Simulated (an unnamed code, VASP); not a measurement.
## Cross-check of InBi (buckled honeycomb sheet of InBi) between VASP and the unnamed code

One calculation is typed for both programs; each brings its own data sets. How far apart do they land? Of the first pair: The structure shown is the start of the unnamed-code relaxation below; VASP solves that cell, so the two are compared at the walk's first step.

Main program and level: unnamed code; plane waves, with VASP 6.6.1 beside it; PBE.

## Step 1: The structure

The cell holds 2 atoms: 1 In and 1 Bi. Its edges and angles: a = 4.914 Å, b = 4.914 Å, c = 13.600 Å, α = 90.0°, β = 90.0°, γ = 120.0°. As first built, before any earlier steps moved the atoms or strained the cell (in the runner's words): own sheet built from covalent radii; start for a relaxation. Vacuum lies along c.

## Step 2: unnamed code: relaxation, PBE

The unnamed code runs on its PAW soft_1 files.

The two programs are compared at the cell with which this relaxation starts, whose forces are those of its first step.

File input.yaml:

```yaml
crystal:
  lattice:
    - [4.914265, 0.0, 0.0]
    - [-2.457132, 4.255878, 0.0]
    - [0.0, 0.0, 13.6]
  atoms:
    - { symbol: In, position: [0.33333333, 0.66666667, 0.52205882] }
    - { symbol: Bi, position: [0.66666667, 0.33333333, 0.47794118] }
kpoints:
  mp_grid: { grid: [4, 4, 1] }
scf:
  occupations: { method: fermi_dirac, width: 0.05 }
  max_iter: 100
  lower_state_search: "off"
hamiltonian:
  xc: pbe
  pseudopotentials: { kind: paw, paw: { folder: soft_1 } }
relax:
  adjacent_minimum: "off"
  f_tol: 0.05
  max_steps: 40
  cell: { fix: [c, alpha, beta] }
```

Launch:

```sh
> dft run input.yaml --threads 4 --pin off --max-ram 10240MiB --backend cpu --events-out ev --progress --plain --runs-dir out
```

Numbers of over 12 decimals in the logs are rounded to 6 here.

The program printed:

```text
Engine: dft, x86_64-unknown-linux-gnu
Pseudopotentials: kind: paw
Pseudopotential: In, paw, valence charge 13, recommended cutoff 420 eV (normal), soft_1/In.paw
Pseudopotential: Bi, paw, valence charge 15, recommended cutoff 420 eV (normal), soft_1/Bi.paw
Functional definition: PBE
  parameter kappa = 0.804
  parameter beta = 0.066725
  exchange = pbe_x(kappa = kappa, mu = beta*pi^2/3)
  correlation = pbe_c(beta = beta)
Crystal: 2 atoms, lattice volume = 284.437 Å³
Basis set: ecut = 420 eV, 5583 PW (Γ), exchange–correlation on 72×72×192 points (8 copies of the dense FFT grid, shifted against one another)
Bands: 18, of which v1, the nominal top of the filled ones, is band 14 counted from 1 (13 counted from 0)
Symmetry: 6 space group operations
Space group: P3m1 (ITA 156), of the structure as read, at distance tolerance 6.6e-5 Å
k-points: 4 of 16 (time reversal used)
Non-local potential: In, projectors of the file, l = 0: 2, l = 1: 2, l = 2: 2, l = 3: 1
Non-local potential: Bi, projectors of the file, l = 0: 2, l = 1: 2, l = 2: 2, l = 3: 1
PAW form: soft (Blöchl's): semilocal exchange-correlation on the pseudo side does not see the compensation charge
PAW one-centre angular grid: In, 590 points (default); XC on 64 Gauss nodes
PAW one-centre angular grid: Bi, 590 points (default); XC on 64 Gauss nodes
Initial density: superposition of atomic densities (neutral atoms: chi_scale 0, normalization atom)
Initial wavefunctions: pseudopotential atomic-orbital guess
Functional: x = pbe(κ = 0.804, μ = 0.219515), c = pbe(β = 0.066725)
iter 1 solved again at ethr=1.83e-3 eV; its pass at ethr=3.10e-3 eV (dr2=5.13e-1 eV) is discarded
SCF iter   1: F=—  HF=-17996.491346 eV  |F-HF|=—  |Δ(HF+E_count)|=         —  Δρ=9.52e-3  dr2=5.12e-1  ethr=1.83e-3  ⟨swp⟩=1.0  Hψ=536  notcnv=0
preconditioner: auto → LDOS  [insulator: Δε(μ)=1.495 eV  Ē_g=12.974 eV  σ=0.050 eV  W_gap=0.87  n_scr=38 (ndim 8)  ℏωp=9.3 eV  f_vac=0.635  D(μ)=2.22/eV (n_scr^D=4)  ε∞_Penn≈1.5  β→1.0]
SCF iter   2: F=—  HF=-17996.381701 eV  |F-HF|=—  |Δ(HF+E_count)|=   1.10e-1  Δρ=4.17e-3  dr2=5.96e-2  ethr=1.83e-3  ⟨swp⟩=3.0  Hψ=136  notcnv=0
SCF iter   3: F=—  HF=-17996.379254 eV  |F-HF|=—  |Δ(HF+E_count)|=   2.45e-3  Δρ=2.38e-3  dr2=1.85e-2  ethr=2.13e-4  ⟨swp⟩=3.0  Hψ=160  notcnv=0
SCF iter   4: F=—  HF=-17996.373751 eV  |F-HF|=—  |Δ(HF+E_count)|=   5.50e-3  Δρ=5.91e-4  dr2=1.96e-3  ethr=6.62e-5  ⟨swp⟩=2.0  Hψ=132  notcnv=0
SCF iter   5: F=—  HF=-17996.373405 eV  |F-HF|=—  |Δ(HF+E_count)|=   3.46e-4  Δρ=1.87e-4  dr2=1.86e-4  ethr=6.99e-6  ⟨swp⟩=2.8  Hψ=117  notcnv=0
SCF iter   6: F=—  HF=-17996.373376 eV  |F-HF|=—  |Δ(HF+E_count)|=   2.86e-5  Δρ=5.54e-5  dr2=1.07e-5  ethr=6.65e-7  ⟨swp⟩=2.0  Hψ=107  notcnv=0
SCF iter   7: F=—  HF=-17996.373378 eV  |F-HF|=—  |Δ(HF+E_count)|=   1.62e-6  Δρ=1.63e-5  dr2=7.91e-7  ethr=3.81e-8  ⟨swp⟩=2.0  Hψ=109  notcnv=0
SCF iter   8: F=-17996.373379 eV  HF=-17996.373379 eV  |F-HF|=5.82e-8  |Δ(HF+E_count)|=   1.29e-6  Δρ=3.72e-6  dr2=4.20e-8  ethr=3.57e-10  ⟨swp⟩=5.0  Hψ=296  notcnv=0
SCF 1 converged in 8 iterations: F = -17996.373379 eV  dr2 = 4.20e-8
  greatest PAW one-centre occupation: 0.987 electrons in one spin orbital (limit 2), on the Bi atom at site 1 (counted from 0), in its partial waves of l = 2
relax step   1: F+E_penalty+E_count = -17996.37337924 eV  Δ(F+E_penalty+E_count) = +0.000e0 eV  max|allowed force component| = 2.620e-1 eV/Å  Δτ_max = 0.0000 Å  P = +0.061 GPa  Ω = 284.437 Å³  fix = [c, alpha, beta]  reactions: c +0.089 GPa  (8 SCF iters, dr2 threshold 1.00e-7 eV, accepted)
[...]
relax step   2: F+E_penalty+E_count = -17996.40901880 eV  Δ(F+E_penalty+E_count) = -3.564e-2 eV  max|allowed force component| = 1.334e-1 eV/Å  Δτ_max = 0.1365 Å  P = -0.230 GPa  Ω = 281.013 Å³  energy of the carried Pulay correction = +9.223e-5 eV  fix = [c, alpha, beta]  reactions: c -0.067 GPa  (6 SCF iters, dr2 threshold 2.00e-7 eV, accepted)
[...]
relax step   3: F+E_penalty+E_count = -17996.41445614 eV  Δ(F+E_penalty+E_count) = -5.437e-3 eV  max|allowed force component| = 4.209e-2 eV/Å  Δτ_max = 0.0323 Å  P = -0.068 GPa  Ω = 279.126 Å³  energy of the carried Pulay correction = +1.439e-4 eV  fix = [c, alpha, beta]  reactions: c +0.019 GPa  (6 SCF iters, dr2 threshold 2.00e-7 eV, accepted)
[...]
relax step   4: F+E_penalty+E_count = -17996.41647732 eV  Δ(F+E_penalty+E_count) = -2.021e-3 eV  max|allowed force component| = 9.375e-3 eV/Å  Δτ_max = 0.0141 Å  P = -0.016 GPa  Ω = 276.308 Å³  energy of the carried Pulay correction = +2.221e-4 eV  fix = [c, alpha, beta]  reactions: c +0.004 GPa  (6 SCF iters, dr2 threshold 3.11e-8 eV, accepted)
[...]
relax step   5: F+E_penalty+E_count = -17996.41626941 eV  Δ(F+E_penalty+E_count) = +2.079e-4 eV  max|allowed force component| = 9.380e-3 eV/Å  Δτ_max = 0.0000 Å  P = -0.016 GPa  Ω = 276.308 Å³  fix = [c, alpha, beta]  reactions: c +0.004 GPa  stress off target by 2.61e-2 GPa on what of the cell is left free  SCF on the basis re-selected at this cell (its energy is not comparable with the rows above)  (6 SCF iters)
basis re-selected at this cell: Δ(F+E_penalty+E_count) = +2.079e-4 eV, ΔP = -0.000 GPa vs the last step (what re-selecting the basis moved, of the pressure what is left beyond the Pulay correction that the steps carried, after the strain that the cell walked since its last selection, with what the two solves' SCF thresholds leave and, on support functions, any second-order correction that the steps lacked; it is no m [...]
SCF converged after 6 iterations
Free energy (F): -17996.416269 eV
Harris-Foulkes:  -17996.416269 eV  (|F-HF|=0.00e0)
Internal energy: -17996.406856 eV  (E = F + TS)
E sigma→0 (E₀):  -17996.411563 eV
Entropy (-TS):   -0.009413 eV (-4.707 meV/atom)
Fermi energy:    -1.289790 eV
--- Per-component energies (eV) ---
  E_band       = -431.753301
  E_kinetic    = 470.479820
  E_local      = -8122.216189  (includes V_loc(G=0)·N_el)
  E_nonlocal   = 734.232500
  E_hartree    = 3636.952373
  E_xc         = -292.650983
  E_vxc        = -217.768534  (∫ρ·V_xc dr)
  E_paw        = -14871.706192  (= ΣΔE_a)
  E_vpaw       = -570.385918  (= ΣTr[D̂ρ^β])
  E_aug_tail   = 0.000365  (compensation charges beyond the density's cutoff)
  E_ewald      = 448.501451
  E_smearing   = -0.009413  (= −TS)
  E_closure    = 0.000000  (closes the sum)
  Σ components = -17996.416269   (vs F -17996.416269, Δ=0.00e0)
--- Forces (eV/Å), atoms counted from 1 ---
  atom   1  In     0.00000000     0.00000000     0.00938015
  atom   2  Bi     0.00000000    -0.00000000    -0.00937940
  max |Σ_I F_I| component: 7.47e-7 eV/Å
--- Stress (GPa, compression-positive) ---
       -0.026150       0.000000      -0.000000
        0.000000      -0.026150      -0.000000
       -0.000000       0.000000       0.004351
  P = ⅓ Tr σ = -0.0160 GPa (-0.160 kbar)
--- Relaxed structure (4 steps of the walk, 4 accepted, 1 SCFs on fresh bases) ---
  F+E_penalty+E_count = -17996.41626941 eV   max|allowed force component| = 9.380e-3 eV/Å   (the final SCF, on the basis selected at the relaxed cell)
  cell:  # Å, volume = 276.3076 Å³
    - [4.843526, -2.8451977175528146e-7, 0]
    - [-2.421763, 4.194617, 0]
    - [0, 0, 13.6]
  atoms:
    - { symbol: In, position: [0.333333, 0.666667, 0.530757] }
    - { symbol: Bi, position: [0.666667, 0.333333, 0.469243] }
```

Run time: 7.7 s. Hardware: 4 threads of Intel Xeon Platinum 8259CL at 2.50GHz (Skylake/Cascade Lake), shared host; peak memory 0.55 GiB.

The column dr2 measures how far the density is from self-consistency, as an energy; F and HF (Harris–Foulkes) agree once it is small.

## Step 3: VASP: single point, PBE, start cell, pair 1

The same cell, functional, mesh and smearing now go to VASP, with its own data sets.

Lines of VASP's logs that name or quote its potential files are left out.

File INCAR:

```
  PREC = Accurate
  ENCUT = 520
  EDIFF = 1E-7
  ISMEAR = -1
  SIGMA = 0.05
  LREAL = False
  LASPH = True
  NELM = 80
  ALGO = Normal
  ISIF = 2
  LWAVE = False
  LCHARG = False
  GGA = PE
  NBANDS = 21
```

File POSCAR:

```
InBi
1.0
    4.9142650000      0.0000000000      0.0000000000
   -2.4571320000      4.2558780000      0.0000000000
    0.0000000000      0.0000000000     13.6000000000
In Bi
1 1
Direct
    0.3333333300      0.6666666700      0.5220588200
    0.6666666700      0.3333333300      0.4779411800
```

File KPOINTS:

```
regular mesh
0
Gamma
  4 4 1
```

PAW data sets: In_d and Bi_d (PBE family, release 64).

Launch:

```sh
> mpirun -np 1 vasp_std > vasp.out
```

The program printed:

```text
[banner, memory and clock lines left out]
POSCAR found type information on POSCAR InBi
 POSCAR found :  2 types and       2 ions
 LDA part: xc-table for (Slater+PW92), standard interpolation
 POSCAR, INCAR and KPOINTS ok, starting setup
 FFT: planning ... GRIDC
 FFT: planning ... GRID_SOFT
 FFT: planning ... GRID
 WAVECAR not read
 entering main loop
N       E                     dE             d eps       ncg     rms          rms(c)
DAV:   1     0.229442513085E+03    0.22944E+03   -0.12358E+04   168   0.107E+03
DAV:   2     0.129967593094E+02   -0.21645E+03   -0.21371E+03   178   0.303E+02
DAV:   3    -0.520085406115E+01   -0.18198E+02   -0.18162E+02   211   0.119E+02
DAV:   4    -0.578867155009E+01   -0.58782E+00   -0.58764E+00   212   0.257E+01
DAV:   5    -0.581056040050E+01   -0.21889E-01   -0.21889E-01   254   0.438E+00    0.275E+00
DAV:   6    -0.570137773729E+01    0.10918E+00   -0.22614E-01   214   0.412E+00    0.150E+00
DAV:   7    -0.567716036514E+01    0.24217E-01   -0.10891E-01   220   0.219E+00    0.333E-01
DAV:   8    -0.567620180762E+01    0.95856E-03   -0.14097E-02   206   0.118E+00    0.218E-01
DAV:   9    -0.567589048328E+01    0.31132E-03   -0.15124E-03   215   0.289E-01    0.861E-02
DAV:  10    -0.567533413133E+01    0.55635E-03   -0.58750E-04   191   0.118E-01    0.275E-02
DAV:  11    -0.567528606752E+01    0.48064E-04   -0.62848E-05   197   0.631E-02    0.193E-02
DAV:  12    -0.567534031287E+01   -0.54245E-04   -0.22379E-04   186   0.545E-02    0.244E-02
DAV:  13    -0.567546504192E+01   -0.12473E-03   -0.11141E-05   168   0.234E-02    0.119E-02
DAV:  14    -0.567579606813E+01   -0.33103E-03   -0.36118E-05   205   0.284E-02    0.794E-03
DAV:  15    -0.567585193179E+01   -0.55864E-04   -0.18175E-06   193   0.134E-02    0.452E-03
DAV:  16    -0.567592520676E+01   -0.73275E-04   -0.18523E-06   156   0.600E-03    0.278E-03
DAV:  17    -0.567594374302E+01   -0.18536E-04   -0.62310E-07   161   0.445E-03    0.715E-04
DAV:  18    -0.567594656399E+01   -0.28210E-05   -0.91237E-08   156   0.192E-03    0.528E-04
DAV:  19    -0.567594733010E+01   -0.76611E-06   -0.43369E-08   159   0.147E-03    0.139E-04
DAV:  20    -0.567594743450E+01   -0.10440E-06   -0.63024E-09   161   0.463E-04    0.110E-04
DAV:  21    -0.567594750226E+01   -0.67755E-07   -0.21612E-09   143   0.280E-04
   1 F= -.56759475E+01 E0= -.56664159E+01  d E =-.190632E-01
```

Hardware: 1 MPI rank of an x86-64 processor (model not recorded), shared host.

(Continued in part 2 of 2.)

[Lines on the potential files, build, host, timing and source positions are cut from VASP's logs without a mark.]

[Logs are printed without paths, hosts, clocks, repeated set-up lines and the standing remarks that a program may print on its own settings, such as how far it seeks lower states.]

[Hosts, paths, dates, database ids (printed as entryN), source tags and the programs' standing remarks are cut or masked in the printed files.]

[VASP runs that did not converge can be left out without a line of their own.]
